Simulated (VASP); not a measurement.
All values below come from PBE GGA, VASP's PBE PAW potentials (set 64) (plane waves; VASP 6.6.1).

A VASP calculation is set up with these files.

### KPOINTS
```
Automatic mesh
0
Gamma
6 6 3
0 0 0
```

### INCAR
```
# general
SYSTEM   =  Ga2O3
PREC     =  Accurate
ENCUT    =  400
LREAL    =  F   # projection in real space or not
LASPH    =  T   # aspherical one-centre terms

# electronic loop
EDIFF    =  1E-6   # SCF stop (eV)
NELM     =  100   # most electronic steps
ALGO     =  Normal   # blocked Davidson
LMAXMIX  =  4

# smearing
ISMEAR   =  0
SIGMA    =  0.01   # width (eV)

# functional
GGA      =  PE   # PBE

# ions
ISIF     =  2   # forces and stress, cell fixed

# output
LWAVE    =  F
LCHARG   =  F
```

**POSCAR**
```
Ga2O3
6.0088340
  1.0000000000  -0.2481639533   0.0000000000
  1.0000000000   0.2481639533   0.0000000000
 -0.2254192744   0.0000000000   0.9202173001
Ga O
4 6
Cartesian
  0.5278469339   0.0000000000   0.6305973092
  1.2467337918  -0.0000000000   0.2896199908
  1.7728017107  -0.0000000000   0.1888377921
  0.0017790149  -0.0000000000   0.7313795079
  0.8394968366  -0.0000000000   0.6840343278
  0.9350838890  -0.0000000000   0.2361829722
  1.5548036235  -0.0000000000   0.4019233101
  0.2197771021   0.0000000000   0.5182939899
  0.3043954862  -0.0000000000   0.1004417183
  1.4701852394  -0.0000000000   0.8197755818
```

POTCAR, in this order: Ga_d O (PBE.64 set). Program: vasp_std.

The run wrote:

File OSZICAR:
```
       N       E                     dE             d eps       ncg     rms          rms(c)
DAV:   1     0.109886105311E+04    0.10989E+04   -0.34968E+04  4088   0.271E+03
DAV:   2     0.153619575550E+03   -0.94524E+03   -0.90641E+03  3832   0.710E+02
DAV:   3    -0.526366876453E+02   -0.20626E+03   -0.20086E+03  4040   0.237E+02
DAV:   4    -0.678852159866E+02   -0.15249E+02   -0.15121E+02  4556   0.715E+01
DAV:   5    -0.683350435138E+02   -0.44983E+00   -0.44883E+00  4492   0.123E+01    0.177E+01
DAV:   6    -0.589220519094E+02    0.94130E+01   -0.33274E+01  6708   0.675E+01    0.480E+00
DAV:   7    -0.591320763109E+02   -0.21002E+00   -0.38460E+00  3976   0.105E+01    0.350E+00
DAV:   8    -0.591160900935E+02    0.15986E-01   -0.58780E-01  5576   0.809E+00    0.130E+00
DAV:   9    -0.590760504341E+02    0.40040E-01   -0.18171E-01  5612   0.539E+00    0.244E-01
DAV:  10    -0.590773779043E+02   -0.13275E-02   -0.22815E-02  5424   0.137E+00    0.143E-01
DAV:  11    -0.590777287955E+02   -0.35089E-03   -0.30289E-03  4164   0.689E-01    0.840E-02
DAV:  12    -0.590777867006E+02   -0.57905E-04   -0.11060E-03  5288   0.497E-01    0.255E-02
DAV:  13    -0.590777918911E+02   -0.51906E-05   -0.14775E-04  5368   0.127E-01    0.164E-02
DAV:  14    -0.590777913937E+02    0.49739E-06   -0.86747E-05  5052   0.781E-02    0.880E-03
DAV:  15    -0.590777903062E+02    0.10876E-05   -0.76787E-06  4488   0.365E-02    0.372E-03
DAV:  16    -0.590777902510E+02    0.55199E-07   -0.23755E-06  2624   0.132E-02
   1 F= -.59077790E+02 E0= -.59077790E+02  d E =-.439822E-85
```

**OUTCAR**
```
------------------------ aborting loop because EDIFF is reached ----------------------------------------
  FORCE on cell =-STRESS in cart. coord.  units (eV):
  Direction    XX          YY          ZZ          XY          YZ          ZX
  --------------------------------------------------------------------------------------
  Total        9.8664621     11.4286903     10.2891025      0.0000000      0.0000000      0.3109936
  in kB      159.5299854    184.7895214    166.3636220      0.0000000      0.0000000      5.0284291
  external PRESSURE =     170.2277096 kB  Pullay stress =       0.0000000 kB
  volume of cell :       99.09
      direct lattice vectors                 reciprocal lattice vectors
     6.008834000 -1.491176000  0.000000000     0.083210819 -0.335305826  0.020383580
     6.008834000  1.491176000  0.000000000     0.083210819  0.335305826  0.020383580
    -1.354507000  0.000000000  5.529433000     0.000000000  0.000000000  0.180850369
 POSITION                                       TOTAL-FORCE (eV/Angst)
 -----------------------------------------------------------------------------------
      3.17174      0.00000      3.78915         0.048102      0.000000     -0.063429
      7.49142      0.00000      1.74028        -0.048102      0.000000      0.063429
     10.65247      0.00000      1.13469        -0.165394      0.000000      0.015595
      0.01069      0.00000      4.39474         0.165394      0.000000     -0.015595
      5.04440      0.00000      4.11025        -0.283087      0.000000     -0.142190
      5.61876      0.00000      1.41918         0.283087      0.000000      0.142190
      9.34256      0.00000      2.41509         0.118717      0.000000      0.085133
      1.32060      0.00000      3.11434        -0.118717      0.000000     -0.085133
      1.82906      0.00000      0.60354         0.546282      0.000000     -0.009421
      8.83410      0.00000      4.92590        -0.546282      0.000000      0.009421
 -----------------------------------------------------------------------------------
    total drift:                               -0.000000     -0.000000      0.000000
  FREE ENERGIE OF THE ION-ELECTRON SYSTEM (eV)
  ---------------------------------------------------
  free  energy   TOTEN  =       -59.0777902510 eV

  energy  without entropy=      -59.0777902510  energy(sigma->0) =      -59.07779025
```
(Selected blocks of OUTCAR.)

At this cut-off the stress carries a Pulay error, which pulls relaxed volumes low.

The structure is a computed database's monoclinic (C2/m) Ga2O3 entry with its cell rescaled to a compressed volume, so the large positive pressure comes from that compression and isn't a property of the equilibrium crystal. How the phase stands against others isn't given here.
